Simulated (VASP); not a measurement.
Computed with LDA (Ceperley-Alder, Perdew-Zunger), VASP's LDA PAW potentials (set 64) (plane waves; VASP 6.6.1).

A VASP calculation is set up with these files.

### POSCAR
```
Ga2O3
1.0
  4.4221909186  -2.3956585376  -0.0325943269
  4.4221909186   2.3956585376  -0.0325943269
  3.1534976333   0.0000000000   3.9180953989
Ga O
4 6
Cartesian
 10.2838499684   0.0000000000   3.3024764920
  4.2849102332  -0.0000000000   1.3760231195
  1.7140295021  -0.0000000000   0.5504302531
  7.7129692373   0.0000000000   2.4768836256
  4.5762186843  -0.9486985121   2.9222743857
  4.9593593614   1.6721785249   1.7291807089
  7.4216607862   0.9486985121   0.9306323594
  6.5361081780   0.7234800127   3.6882284083
  7.0385201091  -1.6721785249   2.1237260362
  5.4617712925  -0.7234800127   0.1646783368
```

**KPOINTS**
```
Automatic mesh
0
Gamma
7 7 7
0 0 0
```

INCAR:
```
SYSTEM = Ga2O3
PREC = Accurate; ENCUT = 520; LREAL = .FALSE.
LASPH = .TRUE.
EDIFF = 1E-8; NELM = 100; ALGO = Normal
LMAXMIX = 4
ISMEAR = 0; SIGMA = 0.01
IBRION = 8; NSW = 1
LWAVE = .FALSE.; LCHARG = .FALSE.
LEPSILON = .TRUE.
```

POTCAR, in this order: Ga_d O (LDA.64 set). Program: vasp_std.

Output of the run:

### OSZICAR
```
...
RMM:   1    -0.239676118168E+00   -0.23968E+00    0.35631E+00 12436   0.876E+00
RMM:   2    -0.678196770308E+00   -0.43852E+00   -0.54237E-01 19931   0.249E+00    0.126E+00
RMM:   3    -0.695940815689E+00   -0.17744E-01   -0.89904E-02 19957   0.868E-01    0.738E-01
RMM:   4    -0.713203767060E+00   -0.17263E-01   -0.16458E-02 19901   0.619E-01    0.586E-02
RMM:   5    -0.713033143591E+00    0.17062E-03   -0.13521E-03 19387   0.178E-01    0.390E-02
RMM:   6    -0.713188572844E+00   -0.15543E-03   -0.18219E-04 20811   0.589E-02    0.130E-02
RMM:   7    -0.713485278481E+00   -0.29671E-03   -0.23882E-05 20880   0.194E-02    0.336E-03
RMM:   8    -0.713645974119E+00   -0.16070E-03   -0.13414E-05 20667   0.708E-03    0.170E-03
RMM:   9    -0.713645178719E+00    0.79540E-06   -0.14316E-06 20306   0.391E-03    0.173E-04
RMM:  10    -0.713648465159E+00   -0.32864E-05    0.80176E-08 21187   0.203E-03    0.157E-04
RMM:  11    -0.713649560797E+00   -0.10956E-05   -0.12842E-06 21614   0.139E-03    0.426E-05
RMM:  12    -0.713650222008E+00   -0.66121E-06   -0.20800E-06 21531   0.118E-03    0.185E-05
RMM:  13    -0.713650181223E+00    0.40785E-07   -0.13360E-06 19930   0.110E-03    0.625E-06
 Linear response DOF=           4
 Linear response progress:
  Degree of freedom:   1/  4
       N       E                     dE             d eps       ncg     rms          rms(c)
RMM:   1    -0.171832951659E+00   -0.17183E+00    0.56604E-01 23376   0.758E+00
RMM:   2    -0.167575254787E+00    0.42577E-02   -0.74926E-02 33586   0.155E+00    0.729E-02
RMM:   3    -0.167676524868E+00   -0.10127E-03   -0.49418E-03 34803   0.382E-01    0.455E-02
RMM:   4    -0.167238190008E+00    0.43833E-03   -0.55115E-04 36393   0.128E-01    0.116E-02
RMM:   5    -0.167140737758E+00    0.97452E-04   -0.12205E-04 36819   0.451E-02    0.373E-03
RMM:   6    -0.167137057631E+00    0.36801E-05   -0.60812E-05 36933   0.173E-02    0.169E-03
RMM:   7    -0.167132973047E+00    0.40846E-05   -0.24579E-05 37264   0.725E-03    0.394E-04
RMM:   8    -0.167131975543E+00    0.99750E-06   -0.93645E-06 37337   0.316E-03    0.194E-04
RMM:   9    -0.167131776434E+00    0.19911E-06   -0.51419E-06 35025   0.176E-03    0.788E-05
RMM:  10    -0.167131397933E+00    0.37850E-06   -0.17789E-06 38498   0.101E-03    0.273E-05
RMM:  11    -0.167131341993E+00    0.55939E-07   -0.80672E-07 37623   0.660E-04    0.123E-05
RMM:  12    -0.167131293809E+00    0.48184E-07   -0.55740E-07 40348   0.526E-04    0.698E-06
RMM:  13    -0.167131265901E+00    0.27909E-07   -0.11053E-08 41520   0.459E-04    0.537E-06
RMM:  14    -0.167131249545E+00    0.16356E-07   -0.12336E-08 42950   0.424E-04    0.330E-06
RMM:  15    -0.167131204671E+00    0.44874E-07    0.58172E-07 43678   0.404E-04    0.306E-06
RMM:  16    -0.167131164345E+00    0.40325E-07    0.85958E-07 45174   0.391E-04    0.455E-07
RMM:  17    -0.167131184571E+00   -0.20226E-07    0.81613E-07 46175   0.385E-04    0.742E-07
RMM:  18    -0.167131181451E+00    0.31210E-08    0.80445E-07 46778   0.380E-04    0.772E-07
RMM:  19    -0.167131174385E+00    0.70657E-08    0.89637E-07 47493   0.378E-04    0.174E-07
RMM:  20    -0.167131180972E+00   -0.65872E-08    0.80274E-07 47845   0.377E-04    0.721E-08
 Linear response progress:
  Degree of freedom:   2/  4
       N       E                     dE             d eps       ncg     rms          rms(c)
RMM:   1    -0.376863608569E+00   -0.37686E+00    0.23109E-01 47249   0.287E+00
RMM:   2    -0.363908105223E+00    0.12956E-01   -0.20498E-02 31802   0.868E-01    0.141E-01
RMM:   3    -0.365314111654E+00   -0.14060E-02   -0.22594E-03 35061   0.261E-01    0.702E-02
RMM:   4    -0.366873327105E+00   -0.15592E-02   -0.63770E-04 33843   0.109E-01    0.146E-02
RMM:   5    -0.367025805916E+00   -0.15248E-03   -0.42863E-05 35425   0.287E-02    0.583E-03
RMM:   6    -0.367001291201E+00    0.24515E-04   -0.30834E-06 35435   0.962E-03    0.842E-04
RMM:   7    -0.367012575890E+00   -0.11285E-04   -0.23309E-06 33291   0.335E-03    0.390E-04
RMM:   8    -0.367012219388E+00    0.35650E-06    0.11177E-06 36536   0.129E-03    0.110E-04
RMM:   9    -0.367012051699E+00    0.16769E-06    0.20905E-08 34073   0.760E-04    0.400E-05
RMM:  10    -0.367011489594E+00    0.56211E-06   -0.13521E-08 37460   0.538E-04    0.170E-05
RMM:  11    -0.367011662445E+00   -0.17285E-06   -0.49781E-08 38358   0.463E-04    0.515E-06
RMM:  12    -0.367011647700E+00    0.14745E-07   -0.10929E-07 40674   0.446E-04    0.152E-06
RMM:  13    -0.367011646818E+00    0.88130E-09   -0.53898E-08 42335   0.441E-04    0.814E-07
 Linear response progress:
  Degree of freedom:   3/  4
       N       E                     dE             d eps       ncg     rms          rms(c)
RMM:   1    -0.380537607562E+00   -0.38054E+00    0.25853E-01 27699   0.327E+00
RMM:   2    -0.362326960550E+00    0.18211E-01   -0.27818E-02 18390   0.105E+00    0.161E-01
RMM:   3    -0.363706601433E+00   -0.13796E-02   -0.31583E-03 19971   0.327E-01    0.787E-02
RMM:   4    -0.365101413113E+00   -0.13948E-02   -0.78111E-04 19780   0.132E-01    0.188E-02
RMM:   5    -0.365341252191E+00   -0.23984E-03   -0.73954E-05 20112   0.376E-02    0.911E-03
RMM:   6    -0.365330988748E+00    0.10263E-04   -0.10600E-05 20120   0.142E-02    0.141E-03
RMM:   7    -0.365357600154E+00   -0.26611E-04   -0.36339E-06 20321   0.531E-03    0.572E-04
RMM:   8    -0.365352094933E+00    0.55052E-05    0.10886E-06 20975   0.178E-03    0.205E-04
RMM:   9    -0.365351742197E+00    0.35274E-06    0.34542E-07 21298   0.790E-04    0.432E-05
RMM:  10    -0.365351299027E+00    0.44317E-06    0.41424E-07 21493   0.541E-04    0.248E-05
RMM:  11    -0.365351606459E+00   -0.30743E-06    0.23742E-07 22892   0.456E-04    0.667E-06
RMM:  12    -0.365351515109E+00    0.91350E-07    0.17682E-07 23630   0.432E-04    0.439E-06
RMM:  13    -0.365351558551E+00   -0.43442E-07    0.76250E-08 24251   0.425E-04    0.763E-07
RMM:  14    -0.365351564179E+00   -0.56276E-08    0.71214E-08 24963   0.424E-04    0.554E-07
 Linear response progress:
  Degree of freedom:   4/  4
       N       E                     dE             d eps       ncg     rms          rms(c)
RMM:   1    -0.386030674776E+00   -0.38603E+00    0.22503E-01 47667   0.346E+00
RMM:   2    -0.361827151487E+00    0.24204E-01   -0.33738E-02 31500   0.115E+00    0.165E-01
RMM:   3    -0.363140409862E+00   -0.13133E-02   -0.36527E-03 33338   0.368E-01    0.831E-02
RMM:   4    -0.364662591315E+00   -0.15222E-02   -0.10559E-03 33936   0.163E-01    0.166E-02
RMM:   5    -0.364767283903E+00   -0.10469E-03   -0.69363E-05 32860   0.472E-02    0.771E-03
RMM:   6    -0.364760040156E+00    0.72437E-05   -0.10350E-05 35144   0.174E-02    0.177E-03
RMM:   7    -0.364774718395E+00   -0.14678E-04   -0.72399E-06 33698   0.726E-03    0.550E-04
RMM:   8    -0.364769908502E+00    0.48099E-05   -0.38710E-07 35745   0.245E-03    0.205E-04
RMM:   9    -0.364771152905E+00   -0.12444E-05   -0.72804E-07 36586   0.105E-03    0.504E-05
RMM:  10    -0.364770590988E+00    0.56192E-06   -0.44519E-07 37199   0.613E-04    0.258E-05
RMM:  11    -0.364770922381E+00   -0.33139E-06   -0.40740E-07 38576   0.480E-04    0.825E-06
RMM:  12    -0.364770851917E+00    0.70465E-07   -0.33706E-07 40949   0.447E-04    0.255E-06
RMM:  13    -0.364770872336E+00   -0.20420E-07   -0.24392E-07 42245   0.437E-04    0.112E-06
RMM:  14    -0.364770868945E+00    0.33911E-08   -0.13899E-07 43176   0.436E-04    0.595E-07
RMM:  15    -0.364770869217E+00   -0.27141E-09   -0.15220E-07 43858   0.436E-04    0.110E-07
RMM:  16    -0.364770868216E+00    0.10011E-08   -0.46513E-08 44374   0.436E-04    0.111E-07
 Linear response finished
```

OUTCAR:
```
------------------------ aborting loop because EDIFF is reached ----------------------------------------

 HEAD OF MICROSCOPIC STATIC DIELECTRIC TENSOR (INDEPENDENT PARTICLE, excluding Hartree and local field effects)
 ------------------------------------------------------
           3.915049     0.000000    -0.060021
           0.000000     4.101959     0.000000
          -0.060021     0.000000     4.082683
 ------------------------------------------------------

 MACROSCOPIC STATIC DIELECTRIC TENSOR (including local field effects in DFT)
 ------------------------------------------------------
           3.806395    -0.000000    -0.055896
           0.000000     3.980459     0.000000
          -0.055896    -0.000000     3.962507
 ------------------------------------------------------

 PIEZOELECTRIC TENSOR (including local field effects)  for field in x, y, z        (e  Angst)
          XX          YY          ZZ          XY          YZ          ZX
  --------------------------------------------------------------------------------
  x     0.00000     0.00000     0.00000     0.00000     0.00000     0.00000
  y     0.00000     0.00000     0.00000     0.00000     0.00000     0.00000
  z     0.00000     0.00000     0.00000     0.00000     0.00000     0.00000

 PIEZOELECTRIC TENSOR (including local field effects)  for field in x, y, z        (C/m^2)
          XX          YY          ZZ          XY          YZ          ZX
  --------------------------------------------------------------------------------
  x     0.00000     0.00000     0.00000     0.00000     0.00000     0.00000
  y     0.00000     0.00000     0.00000     0.00000     0.00000     0.00000
  z     0.00000     0.00000     0.00000     0.00000     0.00000     0.00000

 BORN EFFECTIVE CHARGES (including local field effects) (in |e|, cummulative output)
 ---------------------------------------------------------------------------------
 ion    1
    1     3.10575     0.00781    -0.02687
    2    -0.00781     3.18942     0.02433
    3    -0.02687    -0.02433     3.18079
 ion    2
    1     3.10575    -0.00781    -0.02687
    2     0.00781     3.18942    -0.02433
    3    -0.02687     0.02433     3.18079
 ion    3
    1     3.10575     0.00781    -0.02687
    2    -0.00781     3.18942     0.02433
    3    -0.02687    -0.02433     3.18079
 ion    4
    1     3.10575    -0.00781    -0.02687
    2     0.00781     3.18942    -0.02433
    3    -0.02687     0.02433     3.18079
 ion    5
    1    -1.85246     0.00000    -0.38688
    2     0.00000    -2.23200     0.00000
    3    -0.22019     0.00000    -2.23285
 ion    6
    1    -2.17952    -0.33552     0.22031
    2    -0.19808    -2.07343    -0.15977
    3     0.13696    -0.20390    -2.06437
 ion    7
    1    -1.85246     0.00000    -0.38688
    2     0.00000    -2.23200     0.00000
    3    -0.22019     0.00000    -2.23285
 ion    8
    1    -2.17952     0.33552     0.22031
    2     0.19808    -2.07343     0.15977
    3     0.13696     0.20390    -2.06437
 ion    9
    1    -2.17952    -0.33552     0.22031
    2    -0.19808    -2.07343    -0.15977
    3     0.13696    -0.20390    -2.06437
 ion   10
    1    -2.17952     0.33552     0.22031
    2     0.19808    -2.07343     0.15977
    3     0.13696     0.20390    -2.06437

   1 f  =   25.146571 THz   158.000567 2PiTHz  838.799329 cm-1   103.997816 meV
             X         Y         Z           dx          dy          dz
     10.283850  0.000000  3.302476     0.029228   -0.000000    0.009386
      4.284910  0.000000  1.376023    -0.029228   -0.000000   -0.009386
      1.714030  0.000000  0.550430    -0.029228    0.000000   -0.009386
      7.712969  0.000000  2.476884     0.029228    0.000000    0.009386
      4.576219 -0.948699  2.922274     0.200453    0.000000    0.354763
      4.959359  1.672179  1.729181     0.327257    0.239443   -0.040103
      7.421661  0.948699  0.930632    -0.200453   -0.000000   -0.354763
      6.536108  0.723480  3.688228    -0.327257    0.239443    0.040103
      7.038520 -1.672179  2.123726    -0.327257   -0.239443    0.040103
      5.461771 -0.723480  0.164678     0.327257   -0.239443   -0.040103

   2 f  =   25.060540 THz   157.460017 2PiTHz  835.929637 cm-1   103.642019 meV
             X         Y         Z           dx          dy          dz
     10.283850  0.000000  3.302476     0.024124   -0.093648   -0.075123
      4.284910  0.000000  1.376023    -0.024124   -0.093648    0.075123
      1.714030  0.000000  0.550430    -0.024124    0.093648    0.075123
      7.712969  0.000000  2.476884     0.024124    0.093648   -0.075123
      4.576219 -0.948699  2.922274    -0.189369   -0.000000   -0.501402
      4.959359  1.672179  1.729181     0.153850    0.251567    0.066460
      7.421661  0.948699  0.930632     0.189369    0.000000    0.501402
      6.536108  0.723480  3.688228    -0.153850    0.251567   -0.066460
      7.038520 -1.672179  2.123726    -0.153850   -0.251567   -0.066460
      5.461771 -0.723480  0.164678     0.153850   -0.251567    0.066460

   3 f  =   25.060538 THz   157.460003 2PiTHz  835.929561 cm-1   103.642010 meV
             X         Y         Z           dx          dy          dz
     10.283850  0.000000  3.302476    -0.028633   -0.078902    0.089163
      4.284910  0.000000  1.376023    -0.028633    0.078902    0.089163
      1.714030  0.000000  0.550430     0.028633    0.078902   -0.089163
      7.712969  0.000000  2.476884     0.028633   -0.078902   -0.089163
      4.576219 -0.948699  2.922274    -0.000000    0.161479   -0.000000
      4.959359  1.672179  1.729181    -0.351992   -0.274248    0.151184
      7.421661  0.948699  0.930632     0.000000   -0.161479    0.000000
      6.536108  0.723480  3.688228    -0.351992    0.274248    0.151184
      7.038520 -1.672179  2.123726     0.351992    0.274248   -0.151184
...
```
(Selected blocks of OUTCAR.)

**OUTCAR**
```
 val. band max:        6.0126710652   @ k =  -0.1429   0.1429   0.0000

 cond. band min:      10.3950096713   @ k =   0.0000   0.0000   0.0000


 Fermi energy:         6.1240492886

 k-point     1 :       0.0000    0.0000    0.0000
  band No.  band energies     occupation
      1     -14.1084      2.00000
      2     -11.4240      2.00000
      3     -11.4240      2.00000
      4     -11.3532      2.00000
      5     -11.3532      2.00000
      6     -11.2902      2.00000
      7      -6.6701      2.00000
      8      -6.6701      2.00000
      9      -6.5145      2.00000
     10      -6.5145      2.00000
     11      -6.4384      2.00000
     12      -6.3951      2.00000
     13      -6.3071      2.00000
     14      -6.3071      2.00000
     15      -6.2359      2.00000
     16      -6.2359      2.00000
     17      -6.1198      2.00000
     18      -6.1198      2.00000
     19      -6.0000      2.00000
     20      -5.9954      2.00000
     21      -5.9922      2.00000
     22      -5.9922      2.00000
     23      -5.6661      2.00000
     24      -5.6661      2.00000
     25      -4.8213      2.00000
     26      -4.8213      2.00000
     27      -1.9247      2.00000
     28      -1.4825      2.00000
     29      -0.2172      2.00000
     30      -0.2172      2.00000
     31       0.9479      2.00000
     32       1.5897      2.00000
     33       1.6869      2.00000
     34       1.6869      2.00000
     35       1.8165      2.00000
     36       4.9557      2.00000
     37       4.9557      2.00000
     38       5.4220      2.00000
     39       5.4220      2.00000
     40       5.6387      2.00000
     41       5.6387      2.00000
     42       5.6764      2.00000
     43       5.6764      2.00000
     44       5.7073      2.00000
     45      10.3950      0.00000
     46      13.4255      0.00000
     47      13.9713      0.00000
     48      15.7506      0.00000
     49      17.4838      0.00000
     50      17.5907      0.00000
     51      17.5926      0.00000
...
```

Tensors are in the Cartesian frame of the cell as typed.

The compound is Ga2O3 in the corundum structure, the metastable α form; monoclinic β is stable. This cell is one point of a volume scan, at 0.88 of the reference volume.
